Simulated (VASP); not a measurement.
# MnAu (Pm-3m) in VASP: single point with r2SCAN

Aim: the single point of MnAu with r2SCAN.

Program: VASP 6.6.1. These are calculated values, not measurements. Logs are shortened: lines on timing, memory, paths and dates and some standing lists are left out, and cuts for length are marked.

### Step 1. The cell of the first run

It takes space group Pm-3m (No. 221, cubic). Conventional cell: a = 3.119 Å, b = 3.119 Å, c = 3.119 Å, α = 90.00°, β = 90.00°, γ = 90.00°. Au (site symmetry m-3m) has 8 Mn at 2.70 Å and 6 Au at 3.12 Å within 3.6 Å. Mn (site symmetry m-3m) has 8 Au at 2.70 Å and 6 Mn at 3.12 Å within 3.6 Å.

### Step 2. Single point, r2SCAN

POSCAR reads:

```
MnAu
1.0
    3.1192916200      0.0000000000      0.0000000000
    0.0000000000      3.1192916200      0.0000000000
    0.0000000000      0.0000000000      3.1192916200
Au Mn
1 1
Direct
    0.5000000000      0.5000000000      0.5000000000
    0.0000000000      0.0000000000      0.0000000000
```

INCAR.step1 reads:

```
PREC = Accurate
ENCUT = 550
ISMEAR = 1
SIGMA = 0.0103
LREAL = False
LASPH = True
NELM = 120
NBANDS = 19
GGA = PE
ALGO = Normal
EDIFF = 1E-5
LWAVE = True
LCHARG = False
GGA_COMPAT = False
```

INCAR.step2 reads:

```
PREC = Accurate
ENCUT = 550
EDIFF = 1E-6
ISMEAR = 1
SIGMA = 0.0103
LREAL = False
LASPH = True
NELM = 120
ALGO = Normal
ISIF = 2
LWAVE = False
LCHARG = False
METAGGA = R2SCAN
LMIXTAU = True
NBANDS = 19
ISTART = 1
GGA_COMPAT = False
```

KPOINTS reads:

```
regular mesh
0
Gamma
  8 8 8
```

Potentials or basis: VASP PAW PBE potentials, release 64 (Au, Mn_pv).

Command:

```console
$ cat potpaw_PBE.64/Au/POTCAR potpaw_PBE.64/Mn_pv/POTCAR > POTCAR
$ cp INCAR.step1 INCAR
$ mpirun -np 1 vasp_std > vasp.out
$ cp INCAR.step2 INCAR
$ mpirun -np 1 vasp_std > vasp.out
```

OUTCAR:

```text
PREC = Accurate
   ENCUT = 550
   EDIFF = 1E-6
   ISMEAR = 1
   LREAL = False
   LASPH = True
   NELM = 120
   ISIF = 2
   METAGGA = R2SCAN
   ISTART = 1

 ion  position               nearest neighbor table
   1  0.500  0.500  0.500-   2 2.70   2 2.70   2 2.70   2 2.70   2 2.70   2 2.70   2 2.70   2 2.70

   2  0.000  0.000  0.000-   1 2.70   1 2.70   1 2.70   1 2.70   1 2.70   1 2.70   1 2.70   1 2.70

  LATTYP: Found a simple cubic cell.
 ALAT       =     3.1192916200

  Lattice vectors:

 A1 = (   3.1192916200,   0.0000000000,   0.0000000000)
 A2 = (   0.0000000000,   3.1192916200,   0.0000000000)
 A3 = (   0.0000000000,   0.0000000000,   3.1192916200)

Analysis of symmetry for initial positions (statically):
=====================================================================
 Subroutine PRICEL returns:
 Original cell was already a primitive cell.

 Routine SETGRP: Setting up the symmetry group for a
 simple cubic supercell.

 Subroutine GETGRP returns: Found 48 space group operations
 (whereof 48 operations were pure point group operations)
 out of a pool of 48 trial point group operations.

The static configuration has the point symmetry O_h .

Analysis of symmetry for dynamics (positions and initial velocities):
=====================================================================
 Subroutine PRICEL returns:
 Original cell was already a primitive cell.

 Routine SETGRP: Setting up the symmetry group for a
 simple cubic supercell.

 Subroutine GETGRP returns: Found 48 space group operations
 (whereof 48 operations were pure point group operations)
 out of a pool of 48 trial point group operations.

The dynamic configuration has the point symmetry O_h .

 Subroutine INISYM returns: Found 48 space group operations
 (whereof 48 operations are pure point group operations),
 and found     1 'primitive' translations

----------------------------------------------------------------------------------------

                                     Primitive cell

  volume of cell :      30.3506

  direct lattice vectors                    reciprocal lattice vectors
     3.119291620  0.000000000  0.000000000     0.320585608  0.000000000  0.000000000
     0.000000000  3.119291620  0.000000000     0.000000000  0.320585608  0.000000000
     0.000000000  0.000000000  3.119291620     0.000000000  0.000000000  0.320585608

  length of vectors
     3.119291620  3.119291620  3.119291620     0.320585608  0.320585608  0.320585608

  position of ions in fractional coordinates (direct lattice)
     0.500000000  0.500000000  0.500000000
     0.000000000  0.000000000  0.000000000

  ion indices of the primitive-cell ions
   primitive index   ion index
                 1           1
                 2           2

----------------------------------------------------------------------------------------

 KPOINTS: regular mesh

Automatic generation of k-mesh.
 Grid dimensions read from file:
 generate k-points for:    8    8    8

 Generating k-lattice:

  Cartesian coordinates                     Fractional coordinates (reciprocal lattice)
     0.040073201  0.000000000  0.000000000     0.125000000  0.000000000  0.000000000
     0.000000000  0.040073201  0.000000000     0.000000000  0.125000000  0.000000000
     0.000000000  0.000000000  0.040073201     0.000000000  0.000000000  0.125000000

  Length of vectors
     0.040073201  0.040073201  0.040073201

  Shift w.r.t. Gamma in fractional coordinates (k-lattice)
     0.000000000  0.000000000  0.000000000

 Subroutine IBZKPT returns following result:
 ===========================================

 Found     35 irreducible k-points:

 Following reciprocal coordinates:
            Coordinates               Weight
  0.000000  0.000000  0.000000      1.000000
  0.125000  0.000000  0.000000      6.000000
  0.250000  0.000000  0.000000      6.000000
  0.375000  0.000000  0.000000      6.000000
  0.500000  0.000000  0.000000      3.000000
  0.125000  0.125000  0.000000     12.000000
[... 16 lines left out ...]
  0.375000  0.375000  0.125000     24.000000
  0.500000  0.375000  0.125000     24.000000
 [... further k-points ...]
   k-points           NKPTS =     35   k-points in BZ     NKDIM =     35   number of bands    NBANDS=     19
   number of dos      NEDOS =    301   number of ions     NIONS =      2
   total plane-waves  NPLWV =  13824
   dimension x,y,z NGX =    24 NGY =   24 NGZ =   24
   dimension x,y,z NGXF=    48 NGYF=   48 NGZF=   48
   ions per type =               1   1
   NGX,Y,Z   is equivalent  to a cutoff of  12.79, 12.79, 12.79 a.u.
   NGXF,Y,Z  is equivalent  to a cutoff of  25.58, 25.58, 25.58 a.u.
 SYSTEM =  unknown system
   PREC   = accura    normal or accurate (medium, high low for compatibility)
   ISTART =      1    job   : 0-new  1-cont  2-samecut
   ICHARG =      0    charge: 1-file 2-atom 10-const
   ISPIN  =      1    spin polarized calculation?
   LNONCOLLINEAR =      F non collinear calculations
   LSORBIT =      F    spin-orbit coupling
   LASPH  =      T    aspherical Exc in radial PAW
   ENCUT  =  550.0 eV  40.42 Ry    6.36 a.u.   5.96  5.96  5.96*2*pi/ulx,y,z
   NELM   =    120;   NELMIN=  2; NELMDL=  0     # of ELM steps
   EDIFF  = 0.1E-05   stopping-criterion for ELM
   LREAL  =      F    real-space projection
   EDIFFG = 0.1E-04   stopping-criterion for IOM
   NSW    =      0    number of steps for IOM
   IBRION =     -1    ionic relax: 0-MD 1-quasi-New 2-CG
   NFREE  =      0    steps in history (QN), initial steepest desc. (CG)
   ISIF   =      2    stress and relaxation
   ISYM   =      2    0-nonsym 1-usesym 2-fastsym
   POTIM  = 0.5000    time-step for ionic-motion
   TEBEG  =    0.0;   TEEND  =   0.0 temperature during run
   PSTRESS=    0.0 pullay stress
   NELECT =      24.0000    total number of electrons
   NUPDOWN=      -1.0000    fix difference up-down
   EMIN   =  10.00;   EMAX   =-10.00  energy-range for DOS
   EFERMI =   0.00;   METHOD = LEGACY
   ISMEAR =     1;   SIGMA  =   0.01  broadening in eV -4-tet -1-fermi 0-gaus
   EFERMI_NEDOS =   21; number of points for ismear=-14 and -15
   IALGO  =     38    algorithm
   IMIX   =      4    mixing-type and parameters
     AMIX     =   0.40;   BMIX     =  1.00
     AMIX_MAG =   1.60;   BMIX_MAG =  1.00
  volume/ion in A,a.u.               =      15.18       102.41
  Fermi-wavevector in a.u.,A,eV,Ry     =   1.513872  2.860804 31.181963  2.291810
  Thomas-Fermi vector in A             =   2.623605
   LORBIT       =      0    0 simple, 1 ext, 2 COOP (PROOUT), +10 PAW based schemes
   METAGGA = R2SCAN    functional components
   LHFCALC =     F    Hartree Fock is set to
   AEXX    =    0.0000 exact exchange contribution
   IVDW    =     0    specifies the selected vdW correction
   LEPSILON=     F    determine dielectric tensor
   LRPA    =     F    only Hartree local field effects (RPA)
 non-spin polarized calculation
 Methfessel and Paxton  Order N= 1 SIGMA  =   0.01
  energy-cutoff  :      550.00
  volume of cell :       30.35
 maximum number of plane-waves:       912
 NGX is ok and might be reduce to    24
   NGX = 11   NGY = 11   NGZ = 11

 number of electron      23.9999963 magnetization

 Free energy of the ion-electron system (eV)
  ---------------------------------------------------
  ext. energy  EPLUGINS =         0.00000000
  ---------------------------------------------------
  free energy    TOTEN  =       -63.38606341 eV

  energy without entropy =      -63.38601013  energy(sigma->0) =      -63.38604565

 E-fermi :   8.6509     XC(G=0): -13.8290

 val. band max:        8.6468104122   @ k =   0.2500   0.1250   0.1250
 cond. band min:       8.6553147603   @ k =   0.5000   0.2500   0.0000
 fundamental gap:      0.0085043481
 Fermi energy:         8.6509066957

 k-point     1 :       0.0000    0.0000    0.0000
  band No.  band energies     occupation
      1     -40.8867      2.00000
      2     -40.8867      2.00000
      3     -40.8867      2.00000
      4      -0.6560      2.00000
      5       2.3295      2.00000
      6       2.3295      2.00000
[... 11 lines left out ...]
     18      23.5689      0.00000
     19      24.5439      0.00000

 k-point     2 :       0.1250    0.0000    0.0000
  band No.  band energies     occupation
      1     -40.8925      2.00000
      2     -40.8864      2.00000
      3     -40.8864      2.00000
      4      -0.3556      2.00000
      5       2.4218      2.00000
      6       2.5049      2.00000
[... 11 lines left out ...]
     18      23.9009      0.00000
     19      24.3090      0.00000

 k-point     3 :       0.2500    0.0000    0.0000
  band No.  band energies     occupation
      1     -40.9066      2.00000
      2     -40.8857      2.00000
      3     -40.8857      2.00000
      4       0.4599      2.00000
      5       2.6639      2.00000
      6       3.0041      2.00000
[... 11 lines left out ...]
     18      23.7377      0.00000
     19      23.7841      0.00000

 k-point     4 :       0.3750    0.0000    0.0000
  band No.  band energies     occupation
      1     -40.9206      2.00000
      2     -40.8849      2.00000
      3     -40.8849      2.00000
      4       1.4377      2.00000
      5       2.9425      2.00000
      6       3.8053      2.00000
[... 11 lines left out ...]
     18      23.3204      0.00000
     19      23.7519      0.00000

 k-point     5 :       0.5000    0.0000    0.0000
  band No.  band energies     occupation
      1     -40.9264      2.00000
      2     -40.8846      2.00000
      3     -40.8846      2.00000
      4       1.8872      2.00000
      5       3.0725      2.00000
      6       4.1439      2.00000
[... 11 lines left out ...]
     18      23.1448      0.00000
     19      24.2967      0.00000
[... 334 lines left out ...]
      2     -40.9029      2.00000
      3     -40.8887      2.00000
      4       2.2976      2.00000
      5       2.9657      2.00000
      6       3.7270      2.00000
[... 11 lines left out ...]
     18      20.6080      0.00000
     19      23.4135      0.00000

 k-point    22 :       0.5000    0.2500    0.1250
  band No.  band energies     occupation
      1     -40.9231      2.00000
      2     -40.9024      2.00000
      3     -40.8883      2.00000
      4       2.6812      2.00000
      5       2.6997      2.00000
      6       3.6531      2.00000
[... 11 lines left out ...]
     18      21.3772      0.00000
     19      21.6932      0.00000

 k-point    23 :       0.3750    0.3750    0.1250
  band No.  band energies     occupation
      1     -40.9162      2.00000
      2     -40.9156      2.00000
      3     -40.8876      2.00000
      4       2.3204      2.00000
      5       2.7626      2.00000
      6       3.6536      2.00000
[... 11 lines left out ...]
     18      20.8080      0.00000
     19      23.5225      0.00000

 k-point    24 :       0.5000    0.3750    0.1250
  band No.  band energies     occupation
      1     -40.9213      2.00000
      2     -40.9152      2.00000
      3     -40.8871      2.00000
      4       2.2344      2.00000
      5       2.7452      2.00000
      6       3.5599      2.00000
[... 11 lines left out ...]
     18      22.1128      0.00000
     19      22.1735      0.00000

 [... further k-points ...]

------------------------ aborting loop because EDIFF is reached ----------------------------------------

  FORCE on cell =-STRESS in cart. coord.  units (eV):
  Direction    XX          YY          ZZ          XY          YZ          ZX
  --------------------------------------------------------------------------------------
  -------------------------------------------------------------------------------------
  Total       -2.4150731     -2.4150731     -2.4150731      0.0000000      0.0000000     -0.0000000
  in kB     -127.4890643   -127.4890643   -127.4890643      0.0000000      0.0000000     -0.0000000
  external PRESSURE =    -127.4890643 kB  Pullay stress =       0.0000000 kB

 VOLUME and BASIS-vectors are now :
 -----------------------------------------------------------------------------
  energy-cutoff  :      550.00
  volume of cell :       30.35
      direct lattice vectors                 reciprocal lattice vectors
     3.119291620  0.000000000  0.000000000     0.320585608  0.000000000  0.000000000
     0.000000000  3.119291620  0.000000000     0.000000000  0.320585608  0.000000000
     0.000000000  0.000000000  3.119291620     0.000000000  0.000000000  0.320585608

 POSITION                                       TOTAL-FORCE (eV/Angst)
 -----------------------------------------------------------------------------------
      1.55965      1.55965      1.55965         0.000000      0.000000      0.000000
      0.00000      0.00000      0.00000         0.000000      0.000000      0.000000
 -----------------------------------------------------------------------------------
    total drift:                                0.000000      0.000000     -0.000000

  FREE ENERGIE OF THE ION-ELECTRON SYSTEM (eV)
  ---------------------------------------------------
  free  energy   TOTEN  =       -63.3860634071 eV

  energy  without entropy=      -63.3860101348  energy(sigma->0) =      -63.38604565
```

It took 40 s on 1 thread of Intel Xeon 8481C, shared host; peak memory 0.16 GiB.

What came out:

- Free energy: -63.3861 eV
- Pressure: -12.7 GPa
- Band gap on the k mesh: zero (bands 12 and 13 overlap by 1.30 eV)

Caveat: the cell stands under tension; the PAW data sets were made with another functional, which shifts forces and pressure a little; spin-orbit coupling is left out, which moves the levels of the heavy elements; the run has no spin polarisation. Spin polarisation is off, so any magnetic state and its effect on volume and gap are missing.
